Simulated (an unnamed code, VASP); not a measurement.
# Ge (generalised stacking fault on (111) of Ge (glide set)): VASP beside the unnamed code

Aim: how closely do two programs agree when they are given the same cell, functional and k mesh? The cell is taken from a series of runs on this material, whose earlier steps may have relaxed, scaled, displaced or heated it; both programs get it as it stands. Other levels of theory on this material are compared in a session of their own.

Program: the unnamed code. Level of theory: plane waves, with VASP 6.6.1 beside it; PBEsol. Results are calculated unless marked as measured.

### Step 1. Set-up

The cell holds 16 atoms: 16 Ge. Cell: a = 4.073 Å, b = 4.073 Å, c = 26.688 Å, α = 93.9°, β = 93.9°, γ = 60.0°. It derives from Ge. 64 atoms of Ge, stacked on (1 1 1); one fault a cell: the periodic image above is shifted rigidly by 0.235 A along the in-plane vector of length 7.055 A (<112> type); atoms relaxed along the normal alone with the MACE-MP-0b2 potential. Lattice constants are starting values near those of PBE. Folded to one surface cell (a quarter of the atoms). The structure's axis is c.

### Step 2. The unnamed code: single point, PBEsol

The unnamed code runs on its default PAW (the set named soft_2) files.

With cell and atoms fixed, the geometry can't cause a difference; cores, projectors, grids and the points listed under the comparison can.

input.yaml

```yaml
crystal:
  lattice:
    - [4.07294, 0.0, 0.0]
    - [2.03647, 3.52726, 0.0]
    - [-1.83282, -1.05818, 26.6043]
  atoms:
    - { symbol: Ge, position: [0.42758, 0.42758, 0.31417] }
    - { symbol: Ge, position: [0.45567, 0.45567, 0.40775] }
    - { symbol: Ge, position: [0.79835, 0.79835, 0.43894] }
    - { symbol: Ge, position: [0.82649, 0.82649, 0.53275] }
    - { symbol: Ge, position: [0.16906, 0.16906, 0.56351] }
    - { symbol: Ge, position: [0.19718, 0.19718, 0.65729] }
    - { symbol: Ge, position: [0.53976, 0.53976, 0.68811] }
    - { symbol: Ge, position: [0.56791, 0.56791, 0.7819] }
    - { symbol: Ge, position: [0.91048, 0.91048, 0.81273] }
    - { symbol: Ge, position: [0.93862, 0.93862, 0.90652] }
    - { symbol: Ge, position: [0.2812, 0.2812, 0.93734] }
    - { symbol: Ge, position: [0.30933, 0.30933, 0.03112] }
    - { symbol: Ge, position: [0.6519, 0.6519, 0.06188] }
    - { symbol: Ge, position: [0.68004, 0.68004, 0.15569] }
    - { symbol: Ge, position: [0.02272, 0.02272, 0.18688] }
    - { symbol: Ge, position: [0.05081, 0.05081, 0.28046] }
kpoints:
  mp_grid: { grid: [5, 5, 1] }
hamiltonian:
  xc: pbesol
scf:
  occupations: { method: fermi_dirac, width: 0.025 }
output:
  forces: true
```

Run with:

```console
$ dft run input.yaml --threads 6 --pin off --max-ram 76800MiB --backend cuda --events-out ev --progress --plain --runs-dir out
```

Numbers of over 12 decimals in the logs are rounded to 6 here.

The program printed:

```text
Warning: the atoms were moved onto the symmetric positions of the space group found under crystal.symmetry.tolerance 1.0e-5 (fractional; no operation is sought that the atoms, as they stand in a round, miss by more than twice it, and no atom is moved by as much as it), and the run uses the moved positions. Before a round's move an operation carried an atom to 5.29e-5 Å from where it should land, the largest such dist [...]
Engine: dft, x86_64-unknown-linux-gnu
Pseudopotentials: kind: paw
Pseudopotential: Ge, paw, valence charge 14, recommended cutoff 420 eV (normal), Ge.paw
Functional definition: PBEsol
  exchange = pbesol_x
  correlation = pbesol_c
concurrent solve slots: 5 of 6 are kept, ahead of what memory takes: no pass of the eigensolver takes more rounds on 5
device memory: the entry about to start is reckoned to put 8.3 GiB on a device that reports 78.6 GiB free
GPU FFT provider: cuFFT
GPU libraries: cuBLAS 13.8.2, cuFFT 12.4.0, cuSOLVER 12.3.4
Crystal: 16 atoms, lattice volume = 382.206 Å³
Basis set: ecut = 420 eV, 7459 PW (Γ), exchange–correlation on 60×60×360 points (8 copies of the dense FFT grid, shifted against one another)
Bands: 128, of which v1, the nominal top of the filled ones, is band 112 counted from 1 (111 counted from 0)
Symmetry: 4 space group operations
Space group: C2/m (ITA 12), of the structure as read, at distance tolerance 7.3e-5 Å
k-points: 9 of 25
Non-local potential: Ge, projectors of the file, l = 0: 2, l = 1: 2, l = 2: 3, l = 3: 1
PAW form: soft (Blöchl's): semilocal exchange-correlation on the pseudo side does not see the compensation charge
PAW frozen core: Ge, regenerated for the run's functional, and the local potential with it (the file was generated under x = pbe(κ = 0.804, μ = 0.219515), c = pbe(β = 0.066725))
PAW one-centre angular grid: Ge, 590 points (default); XC on 64 Gauss nodes
Initial density: superposition of atomic densities (neutral atoms: chi_scale 0, normalization atom), corrected by the library's trained network
Initial wavefunctions: pseudopotential atomic-orbital guess
GPU buffer pool allocated for 162000 grid points (all kernels)
GPU transforms: local potential and band sums: pruned to the plane-wave sphere, on 27×27×180
Functional: x = pbesol(κ = 0.804, μ = 0.123457), c = pbesol(β = 0.046)
SCF iter   1: F=—  HF=-68055.241832 eV  |F-HF|=—  |Δ(HF+E_count)|=         —  Δρ=2.64e-3  dr2=3.73e-2  ethr=1.77e-3  ⟨swp⟩=5.9  Hψ=3745  notcnv=0  defer=4
preconditioner: auto → LDOS  [metal: Δε(μ)=0.042 eV  Ē_g=21.519 eV  σ=0.025 eV  W_gap=0.39  n_scr=110 (ndim 8)  ℏωp=28.4 eV  f_vac=0.090  D(μ)=2.12/eV (n_scr^D=8)  β→1.0]
SCF iter   2: F=—  HF=-68055.232232 eV  |F-HF|=—  |Δ(HF+E_count)|=   9.60e-3  Δρ=6.81e-4  dr2=2.73e-3  ethr=1.66e-5  ⟨swp⟩=3.0  Hψ=2433  notcnv=0  defer=69
SCF iter   3: F=—  HF=-68055.231936 eV  |F-HF|=—  |Δ(HF+E_count)|=   2.96e-4  Δρ=3.97e-4  dr2=4.38e-4  ethr=1.22e-6  ⟨swp⟩=2.0  Hψ=2096  notcnv=0  defer=69
SCF iter   4: F=—  HF=-68055.231750 eV  |F-HF|=—  |Δ(HF+E_count)|=   1.86e-4  Δρ=5.40e-5  dr2=1.84e-5  ethr=1.96e-7  ⟨swp⟩=2.0  Hψ=2092  notcnv=0  defer=69
SCF iter   5: F=—  HF=-68055.231654 eV  |F-HF|=—  |Δ(HF+E_count)|=   9.59e-5  Δρ=1.46e-5  dr2=2.15e-6  ethr=8.20e-9  ⟨swp⟩=3.0  Hψ=2160  notcnv=0  defer=69
SCF iter   6: F=—  HF=-68055.231654 eV  |F-HF|=—  |Δ(HF+E_count)|=   5.89e-8  Δρ=3.88e-6  dr2=1.60e-7  ethr=9.60e-10  ⟨swp⟩=3.0  Hψ=2160  notcnv=0  defer=69
SCF iter   7: F=-68055.231654 eV  HF=-68055.231654 eV  |F-HF|=8.41e-9  |Δ(HF+E_count)|=   1.04e-8  Δρ=1.82e-6  dr2=7.57e-9  ethr=4.46e-11  ⟨swp⟩=4.0  Hψ=3461  notcnv=0
SCF 1 converged in 7 iterations: F = -68055.231654 eV  dr2 = 7.57e-9
  greatest PAW one-centre occupation: 0.998 electrons in one spin orbital (limit 2), on the Ge atom at site 15 (counted from 0), in its partial waves of l = 2
SCF converged after 7 iterations
Free energy (F): -68055.231654 eV
Harris-Foulkes:  -68055.231654 eV  (|F-HF|=8.41e-9)
Internal energy: -68055.227151 eV  (E = F + TS)
E sigma→0 (E₀):  -68055.229402 eV
Entropy (-TS):   -0.004502 eV (-0.281 meV/atom)
Fermi energy:    7.735755 eV
--- Per-component energies (eV) ---
  E_band       = -2553.110619
  E_kinetic    = 1775.481503
  E_local      = -40193.283638  (includes V_loc(G=0)·N_el)
  E_nonlocal   = 6717.189424
  E_hartree    = 17591.615473
  E_xc         = -1194.499055
  E_vxc        = -1029.069983  (∫ρ·V_xc dr)
  E_paw        = -31662.546474  (= ΣΔE_a)
  E_vpaw       = -5006.654042  (= ΣTr[D̂ρ^β])
  E_aug_tail   = 0.005263  (compensation charges beyond the density's cutoff)
  E_ewald      = -21103.876628
  E_core_change = 14.686980  (= ΣΔE_core)
  E_smearing   = -0.004502  (= −TS)
  E_closure    = 0.000000  (closes the sum)
  Σ components = -68055.231654   (vs F -68055.231654, Δ=0.00e0)
--- Forces (eV/Å), atoms counted from 1 ---
  atom   1  Ge    -1.15447727    -0.66653776    -0.02722491
  atom   2  Ge    -0.03713730    -0.02144124     0.05092898
  atom   3  Ge     0.03757070     0.02169146    -0.05286045
  atom   4  Ge    -0.00003661    -0.00002113     0.00556793
  atom   5  Ge    -0.00200732    -0.00115892    -0.01226464
  atom   6  Ge     0.01076980     0.00621795     0.02026118
  atom   7  Ge    -0.01194265    -0.00689509    -0.01730801
  atom   8  Ge     0.01305226     0.00753572     0.01826142
  atom   9  Ge    -0.01305226    -0.00753572    -0.01826142
  atom  10  Ge     0.01194265     0.00689509     0.01730801
  atom  11  Ge    -0.01076980    -0.00621795    -0.02026118
  atom  12  Ge     0.00200732     0.00115892     0.01226464
  atom  13  Ge     0.00003661     0.00002113    -0.00556793
  atom  14  Ge    -0.03757070    -0.02169146     0.05286045
  atom  15  Ge     0.03713730     0.02144124    -0.05092898
  atom  16  Ge     1.15447727     0.66653776     0.02722491
  max |Σ_I F_I| component: 1.11e-16 eV/Å
```

Elapsed: 2.5 s, on 1 × NVIDIA H100 80GB HBM3 with 6 threads of AMD EPYC 7R13 (Zen 3), shared host; peak memory 1 GiB.

In the SCF lines HF is the Harris–Foulkes energy and dr2 the Hartree energy of the density residual, in eV; the loop may stop once dr2 is under the threshold and the program's other checks hold. Hψ counts applications of the Hamiltonian.

### Step 3. VASP: single point, PBEsol

The same cell, functional, mesh and smearing now go to VASP, with its own data sets.

Lines of VASP's logs that name or quote its potential files are left out.

INCAR

```
SYSTEM = Ge
PREC = Accurate
ENCUT = 410
EDIFF = 1E-06
NELM = 120
ISMEAR = -1
SIGMA = 0.025
LREAL = .FALSE.
ALGO = Normal
GGA = PS
NBANDS = 138
LORBIT = 11
LWAVE = .FALSE.
LCHARG = .FALSE.
ISIF = 2
LASPH = .TRUE.
GGA_COMPAT = .FALSE.
KPAR = 4
```

POSCAR

```
Ge
1.0
    4.0729400000      0.0000000000      0.0000000000
    2.0364700000      3.5272600000      0.0000000000
   -1.8328200000     -1.0581800000     26.6043000000
Ge
16
Direct
    0.4275800000      0.4275800000      0.3141700000
    0.4556700000      0.4556700000      0.4077500000
    0.7983500000      0.7983500000      0.4389400000
    0.8264900000      0.8264900000      0.5327500000
    0.1690600000      0.1690600000      0.5635100000
    0.1971850000      0.1971850000      0.6572900000
    0.5397650000      0.5397650000      0.6881100000
    0.5679100000      0.5679100000      0.7819000000
    0.9104800000      0.9104800000      0.8127300000
    0.9386250000      0.9386250000      0.9065200000
    0.2812050000      0.2812050000      0.9373400000
    0.3093300000      0.3093300000      0.0311200000
    0.6519000000      0.6519000000      0.0618800000
    0.6800400000      0.6800400000      0.1556900000
    0.0227200000      0.0227200000      0.1868800000
    0.0508100000      0.0508100000      0.2804600000
```

KPOINTS

```
Automatic mesh
0
Gamma
5 5 1
0 0 0
```

Potentials, in the order of the species: Ge_d (PBE family, release 64).

Run with:

```console
$ mpirun -np 4 vasp_std
```

The program printed:

```text
[banner, memory and clock lines left out]
running    4 mpi-ranks, on    1 nodes
 distrk:  each k-point on    1 cores,    4 groups
 distr:  one band on    1 cores,    1 groups

 POSCAR found type information on POSCAR Ge
 POSCAR found :  1 types and      16 ions
|                                                                             |
|               ----> ADVICE to this user running VASP <----                  |
|                                                                             |
|     You enforced a specific xc type in the INCAR file but a different       |
|     [... a line on the potential file left out ...]
|     I HOPE YOU KNOW WHAT YOU ARE DOING!                                     |
|                                                                             |

 LDA part: xc-table for (Slater+PW92), standard interpolation
 POSCAR, INCAR and KPOINTS ok, starting setup
 FFT: planning ... GRIDC
 FFT: planning ... GRID_SOFT
 FFT: planning ... GRID
 WAVECAR not read
 entering main loop
       N       E                     dE             d eps       ncg     rms          rms(c)
DAV:   1     0.299584247832E+04    0.29958E+04   -0.81644E+04  2900   0.394E+03
DAV:   2     0.569615926957E+03   -0.24262E+04   -0.23310E+04  2484   0.102E+03
DAV:   3    -0.485563350779E+01   -0.57447E+03   -0.54325E+03  2564   0.258E+02
DAV:   4    -0.758471411536E+02   -0.70992E+02   -0.68241E+02  2860   0.968E+01
DAV:   5    -0.792519260000E+02   -0.34048E+01   -0.33533E+01  2792   0.235E+01    0.894E+00
DAV:   6    -0.785835411797E+02    0.66838E+00   -0.10492E+00  3696   0.790E+00    0.492E+00
DAV:   7    -0.782534120852E+02    0.33013E+00   -0.58260E-01  2808   0.102E+01    0.715E-01
DAV:   8    -0.782619316238E+02   -0.85195E-02   -0.14367E-01  3112   0.119E+01    0.363E-01
DAV:   9    -0.782626259544E+02   -0.69433E-03   -0.53117E-02  3600   0.602E+00    0.259E-01
DAV:  10    -0.782672550389E+02   -0.46291E-02   -0.51791E-02  2886   0.363E+00    0.126E-01
DAV:  11    -0.782697385712E+02   -0.24835E-02   -0.27748E-02  2968   0.186E+00    0.104E-01
DAV:  12    -0.782702916750E+02   -0.55310E-03   -0.53205E-03  2854   0.929E-01    0.385E-02
DAV:  13    -0.782704950290E+02   -0.20335E-03   -0.18956E-03  2696   0.327E-01    0.275E-02
DAV:  14    -0.782705261828E+02   -0.31154E-04   -0.50082E-04  2806   0.283E-01    0.186E-02
DAV:  15    -0.782705263460E+02   -0.16319E-06   -0.54473E-05  3256   0.667E-02    0.151E-02
DAV:  16    -0.782705189483E+02    0.73977E-05   -0.26004E-05  3522   0.279E-01    0.299E-03
DAV:  17    -0.782705203046E+02   -0.13563E-05   -0.15896E-05  2598   0.611E-02    0.198E-03
DAV:  18    -0.782705207677E+02   -0.46308E-06   -0.68679E-06  2178   0.240E-02
   1 F= -.78270521E+02 E0= -.78268291E+02  d E =-.445928E-02
```

[end of part 1 of 2]

[Lines on the potential files, build, host, timing and source positions are cut from VASP's logs without a mark.]

[Logs are printed without paths, hosts, clocks, repeated set-up lines and the standing remarks that a program may print on its own settings, such as how far it seeks lower states.]

[Hosts, paths, dates, database ids (printed as entryN), source tags and the programs' standing remarks are cut or masked in the printed files.]

[VASP runs that did not converge can be left out without a line of their own.]
